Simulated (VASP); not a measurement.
These are PBEsol GGA, VASP's PBE PAW potentials (set 64) (plane waves; VASP) values and carry that method's errors.

The input files of a VASP run:

File POSCAR:
```
Ca
1.0
  0.0000000000   2.3007278879   2.3007278879
  2.3007278879   0.0000000000   2.3007278879
  2.3007278879   2.3007278879   0.0000000000
Ca
1
direct
  0.0000000000   0.0000000000   0.0000000000
```

**KPOINTS**
```
Automatic mesh
0
Gamma
14 14 14
0 0 0
```

### INCAR
```
! general
SYSTEM  = Ca
PREC    = Accurate
ENCUT   = 500
LREAL   = .FALSE.
LASPH   = .TRUE.

! electronic loop
EDIFF   = 1E-6
NELM    = 100
ALGO    = Normal

! smearing
ISMEAR  = 1
SIGMA   = 0.1

! functional
GGA     = PS

! ions
IBRION  = 2
NSW     = 40
ISIF    = 3
EDIFFG  = -0.02
PSTRESS = 300

! output
LWAVE   = .FALSE.
LCHARG  = .FALSE.
```

POTCAR, in this order: Ca_sv (PBE.64 set). Program: vasp_std.

What VASP printed:

File OUTCAR:
```
 ion  position               nearest neighbor table
   1  0.000  0.000  0.000-
  LATTYP: Found a face centered cubic cell.
 ALAT       =     4.6014557758
 Subroutine PRICEL returns:
 Original cell was already a primitive cell.
 Subroutine GETGRP returns: Found 48 space group operations
The static configuration has the point symmetry O_h .
The dynamic configuration has the point symmetry O_h .
 Subroutine INISYM returns: Found 48 space group operations
 Subroutine IBZKPT returns following result:
 Found    104 irreducible k-points:

 Following reciprocal coordinates:
            Coordinates               Weight
  0.000000  0.000000  0.000000      1.000000
  0.071429  0.000000  0.000000      8.000000
  0.142857  0.000000  0.000000      8.000000
  0.214286  0.000000  0.000000      8.000000
  0.285714  0.000000  0.000000      8.000000
  0.357143  0.000000  0.000000      8.000000
  0.428571  0.000000  0.000000      8.000000
  0.500000  0.000000  0.000000      4.000000
  0.071429  0.071429  0.000000      6.000000
  0.142857  0.071429  0.000000     24.000000
...
```

**OSZICAR**
```
       N       E                     dE             d eps       ncg     rms          rms(c)
DAV:   1     0.627871018740E+02    0.62787E+02   -0.54310E+03  1872   0.106E+03
DAV:   2    -0.244535891152E+00   -0.63032E+02   -0.62667E+02  1943   0.237E+02
DAV:   3    -0.142262633973E+01   -0.11781E+01   -0.11747E+01  2751   0.341E+01
DAV:   4    -0.145580736823E+01   -0.33181E-01   -0.33162E-01  2442   0.440E+00
DAV:   5    -0.145641010897E+01   -0.60274E-03   -0.60257E-03  2726   0.465E-01    0.173E+00
DAV:   6    -0.143007168166E+01    0.26338E-01   -0.97542E-03  2932   0.991E-01    0.946E-01
DAV:   7    -0.141796734412E+01    0.12104E-01   -0.15613E-02  2840   0.116E+00    0.104E-01
DAV:   8    -0.141804087107E+01   -0.73527E-04   -0.20479E-04  2040   0.148E-01    0.230E-02
DAV:   9    -0.141804170909E+01   -0.83803E-06   -0.50318E-05  2923   0.636E-02    0.726E-03
DAV:  10    -0.141804155894E+01    0.15015E-06   -0.32418E-06  2013   0.209E-02
   1 F= 0.31427102E+01 E0= 0.31426933E+01  d E =0.314271E+01
       N       E                     dE             d eps       ncg     rms          rms(c)
DAV:   1    -0.505710242986E+01   -0.36391E+01   -0.12113E+02  2177   0.125E+02    0.138E+01
DAV:   2    -0.992804491064E+00    0.40643E+01   -0.91732E+00  1873   0.372E+01    0.558E+00
DAV:   3    -0.411531326404E+00    0.58127E+00   -0.40082E+00  2475   0.191E+01    0.889E-01
DAV:   4    -0.481038222562E+00   -0.69507E-01   -0.16849E-01  2350   0.448E+00    0.526E-01
DAV:   5    -0.554124457060E+00   -0.73086E-01   -0.18036E-01  2788   0.151E+00    0.522E-01
DAV:   6    -0.556830663970E+00   -0.27062E-02   -0.94921E-03  3078   0.742E-01    0.945E-02
DAV:   7    -0.556842762168E+00   -0.12098E-04   -0.25298E-03  2106   0.144E-01    0.143E-02
DAV:   8    -0.556888754095E+00   -0.45992E-04   -0.10187E-04  3023   0.638E-02    0.307E-03
DAV:   9    -0.556891994712E+00   -0.32406E-05   -0.95582E-06  2689   0.175E-02    0.757E-04
DAV:  10    -0.556891953114E+00    0.41598E-07   -0.37156E-07  1069   0.363E-03
   2 F= 0.30817916E+01 E0= 0.30816855E+01  d E =-.609187E-01
       N       E                     dE             d eps       ncg     rms          rms(c)
DAV:   1    -0.161891868299E+01   -0.10620E+01   -0.19896E+01  2192   0.552E+01    0.571E+00
DAV:   2    -0.100045805884E+01    0.61846E+00   -0.18548E+00  2280   0.153E+01    0.225E+00
DAV:   3    -0.906470647182E+00    0.93987E-01   -0.77273E-01  2526   0.756E+00    0.836E-01
DAV:   4    -0.916865331227E+00   -0.10395E-01   -0.21449E-02  1920   0.170E+00    0.572E-01
DAV:   5    -0.939399580217E+00   -0.22534E-01   -0.46873E-02  2672   0.118E+00    0.137E-01
DAV:   6    -0.939308805406E+00    0.90775E-04   -0.65073E-04  2343   0.226E-01    0.350E-02
DAV:   7    -0.939270567401E+00    0.38238E-04   -0.21253E-04  2803   0.788E-02    0.123E-02
DAV:   8    -0.939282743577E+00   -0.12176E-04   -0.43396E-05  2790   0.401E-02    0.681E-03
DAV:   9    -0.939282160647E+00    0.58293E-06   -0.53305E-07   971   0.111E-02
   3 F= 0.30395916E+01 E0= 0.30397574E+01  d E =-.103119E+00
       N       E                     dE             d eps       ncg     rms          rms(c)
DAV:   1    -0.928867889591E+00    0.10415E-01   -0.19121E-02  2187   0.167E+00    0.173E-01
DAV:   2    -0.928264739474E+00    0.60315E-03   -0.16258E-03  2067   0.476E-01    0.702E-02
DAV:   3    -0.928167535426E+00    0.97204E-04   -0.71338E-04  2551   0.240E-01    0.207E-02
DAV:   4    -0.928178743710E+00   -0.11208E-04   -0.22226E-05  1945   0.545E-02    0.128E-02
DAV:   5    -0.928199506489E+00   -0.20763E-04   -0.42215E-05  2583   0.290E-02    0.568E-03
DAV:   6    -0.928200159016E+00   -0.65253E-06   -0.42723E-07  1027   0.696E-03
   4 F= 0.30395716E+01 E0= 0.30397217E+01  d E =-.103139E+00
```

**OUTCAR**
```
------------------------ aborting loop because EDIFF is reached ----------------------------------------
  FORCE on cell =-STRESS in cart. coord.  units (eV):
  Direction    XX          YY          ZZ          XY          YZ          ZX
  --------------------------------------------------------------------------------------
  Total        3.9767523      3.9767523      3.9767523      0.0000000     -0.0000000      0.0000000
  in kB      300.6790106    300.6790106    300.6790106      0.0000000     -0.0000000      0.0000000
  external PRESSURE =       0.6790106 kB  Pullay stress =     300.0000000 kB
  volume of cell :       21.19
      direct lattice vectors                 reciprocal lattice vectors
     0.000000000  2.196352307  2.196352307    -0.227650181  0.227650181  0.227650181
     2.196352307 -0.000000000  2.196352307     0.227650181 -0.227650181  0.227650181
     2.196352307  2.196352307  0.000000000     0.227650181  0.227650181 -0.227650181
 POSITION                                       TOTAL-FORCE (eV/Angst)
 -----------------------------------------------------------------------------------
      2.19635      4.39270      2.19635         0.000000      0.000000     -0.000000
 -----------------------------------------------------------------------------------
    total drift:                               -0.000000     -0.000000      0.000000
  FREE ENERGIE OF THE ION-ELECTRON SYSTEM (eV)
  ---------------------------------------------------
  free  energy   TOTEN  =        -0.9282001590 eV

  energy  without entropy=       -0.9277497891  energy(sigma->0) =       -0.92805004
  enthalpy is  TOTEN    =         3.0395716002 eV   P V=        3.9677717592

 reached required accuracy - stopping structural energy minimisation
```
(Selected blocks of OUTCAR.)

File CONTCAR:
```
Ca
   1.00000000000000
     0.0000000000000000    2.1963523073866638    2.1963523073866638
     2.1963523073866638   -0.0000000000000000    2.1963523073866638
     2.1963523073866638    2.1963523073866638    0.0000000000000000
  Ca
     1
Direct
     1.0000000000000000    0.0000000000000000    1.0000000000000000
```

File OUTCAR:
```
 val. band max:        5.3882906929   @ k =   0.4286   0.3571   0.0000

 cond. band min:       5.4177637488   @ k =  -0.4286   0.4286   0.0714


 Fermi energy:         5.3954935097

 k-point     1 :       0.0000    0.0000    0.0000
  band No.  band energies     occupation
      1     -35.2361      2.00000
      2     -15.6954      2.00000
      3     -15.6954      2.00000
      4     -15.6954      2.00000
      5       0.6287      2.00000
      6       8.4881      0.00000
      7       8.4881      0.00000
      8       8.4881      0.00000
      9      10.7936      0.00000

 k-point     2 :       0.0714    0.0000    0.0000
  band No.  band energies     occupation
      1     -35.2238      2.00000
      2     -15.7667      2.00000
      3     -15.7032      2.00000
      4     -15.7032      2.00000
      5       0.8004      2.00000
      6       8.3089      0.00000
      7       8.5613      0.00000
      8       8.5613      0.00000
      9      10.7174      0.00000

 k-point     3 :       0.1429    0.0000    0.0000
  band No.  band energies     occupation
      1     -35.1891      2.00000
      2     -15.9624      2.00000
      3     -15.7249      2.00000
      4     -15.7249      2.00000
      5       1.2867      2.00000
      6       7.8690      0.00000
      7       8.7268      0.00000
      8       8.7268      0.00000
      9      10.5778      0.00000

 k-point     4 :       0.2143    0.0000    0.0000
  band No.  band energies     occupation
      1     -35.1385      2.00000
      2     -16.2356      2.00000
      3     -15.7561      2.00000
      4     -15.7561      2.00000
      5       2.0026      2.00000
      6       7.3641     -0.00000
      7       8.8086      0.00000
      8       8.8086      0.00000
      9      10.6195      0.00000

 k-point     5 :       0.2857    0.0000    0.0000
  band No.  band energies     occupation
      1     -35.0817      2.00000
      2     -16.5270      2.00000
      3     -15.7903      2.00000
...
```

Energy and stress use the plane-wave basis of the starting cell. The crystal is a metal: the small distance between the printed band edges comes from the finite k-mesh and is no band gap.

The crystal is Ca in the fcc structure. This run relaxes it under an external pressure of 30 GPa, where real calcium at room temperature is bcc, so the fcc cell is hypothetical there. Symmetry was kept, so distortions that lower it aren't found.
